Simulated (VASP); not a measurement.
VASP runs on PbF₂ (fluorite) share one base input (PBE GGA, plane waves, VASP's PBE PAW potentials (set 64)) and change the settings named in each case.

INCAR:
```
! general
SYSTEM   =  PbF2
PREC     =  Accurate
ENCUT    =  520
LREAL    =  .FALSE.
LASPH    =  .TRUE.

! electronic loop
EDIFF    =  1E-6
NELM     =  100
ALGO     =  Normal
LMAXMIX  =  4

! smearing
ISMEAR   =  0
SIGMA    =  0.05

! functional
GGA      =  PE

! ions
ISIF     =  2

! output
LWAVE    =  .FALSE.
LCHARG   =  .FALSE.
```

POSCAR:
```
PbF2
1
    0.0000000000     3.0405300000     2.9546830000
    2.9555420000     0.0000000000     2.9546830000
    2.9555420000     3.0405300000     0.0000000000
Pb F
1 2
Direct
  0.0000000000   0.0000000000   0.0000000000
  0.2500000000   0.2500000000   0.2500000000
  0.7403290000   0.7596710000   0.7596710000
```

KPOINTS:
```
Automatic mesh
0
Gamma
6 6 6
0 0 0
```

POTCAR, in this order: Pb_d F (PBE.64 set). Program: vasp_std.

```csv
change,E(σ→0) (eV/atom),pressure (GPa),largest force (eV/Å),irreducible k-points
base run,-4.7794,1.01,0.144,68
KPOINTS 1×1×1 Γ-centred mesh,-4.6218,2.90,0.084,1
KPOINTS 5×5×5 Γ-centred mesh,-4.7794,1.01,0.144,39
KPOINTS 7×7×7 Γ-centred mesh,-4.7794,1.00,0.144,100
KPOINTS 8×8×8 Γ-centred mesh,-4.7794,1.01,0.144,150
KPOINTS 9×9×9 Γ-centred mesh,-4.7794,1.01,0.144,205
KPOINTS 10×10×10 Γ-centred mesh,-4.7794,1.01,0.144,282
KPOINTS 11×11×11 Γ-centred mesh,-4.7794,1.00,0.144,366
```
 Unless said otherwise, spin-orbit coupling is left out, though it shifts the bands of the heavy elements here.

Left out are runs that ran out of time, are held back, or changed the cell or the kind of run, fixed moments of cells without a moment, rows past the twelfth, gaps on odd meshes, pressures of charged cells and columns that move by less than the noise.

The compound is PbF2 in the fluorite structure, the β form. The cell was not relaxed at this level, it is distorted from the ideal structure.
